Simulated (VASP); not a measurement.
These are exact exchange on PBE orbitals, VASP's PBE PAW potentials (set 64) (plane waves; VASP) values and carry that method's errors.

Input for VASP

POSCAR:
```
MgO
1.0
  0.0000000000   2.1050000000   2.1050000000
  2.1050000000   0.0000000000   2.1050000000
  2.1050000000   2.1050000000   0.0000000000
Mg O
1 1
Cart
  0.0000000000   0.0000000000   0.0000000000
  2.1050000000   2.1050000000   2.1050000000
```

**KPOINTS**
```
Automatic
0
G
6 6 6
0 0 0
```

INCAR:
```
SYSTEM = MgO
PREC = Normal
ENCUT = 500
EDIFF = 1E-8
NELM = 1
ALGO = Eigenval
LREAL = .FALSE.
LASPH = .TRUE.
ISMEAR = 0
SIGMA = 0.01
GGA = PE
LWAVE = .FALSE.
LCHARG = .FALSE.
AEXX = 1.0
ALDAC = 0.0
AGGAC = 0.0
LHFCALC = .TRUE.
PRECFOCK = Normal
ISYM = 3
```

POTCAR, in this order: Mg_sv_GW O_GW_new (PBE.64 set). Program: vasp_std. Read from the step before: WAVECAR.

Output

### OSZICAR
```
       N       E                     dE             d eps       ncg     rms          rms(c)
EIG:   1    -0.366579332389E+02   -0.36658E+02    0.00000E+00     0   0.000E+00
   1 F= -.36657933E+02 E0= -.36657933E+02  d E =0.000000E+00
```

### OUTCAR
```
------------------------ aborting loop because EDIFF is reached ----------------------------------------
  volume of cell :       18.65
      direct lattice vectors                 reciprocal lattice vectors
     0.000000000  2.105000000  2.105000000    -0.237529691  0.237529691  0.237529691
     2.105000000  0.000000000  2.105000000     0.237529691 -0.237529691  0.237529691
     2.105000000  2.105000000  0.000000000     0.237529691  0.237529691 -0.237529691
  FREE ENERGIE OF THE ION-ELECTRON SYSTEM (eV)
  ---------------------------------------------------
  free  energy   TOTEN  =       -36.6579332389 eV

  energy  without entropy=      -36.6579332389  energy(sigma->0) =      -36.65793324

  exchange ACFDT corr.  =         0.00000000  see jH, gK, PRB 81, 115126
```
(Selected blocks of OUTCAR.)

This step gives the Hartree–Fock energy on PBE orbitals, with no correlation energy in it.

The compound is MgO in the rock salt structure. The cell was not relaxed at this level. The k-mesh is coarse (spacing up to 0.43 per Å, 2π included), so the numbers may not be converged in it.
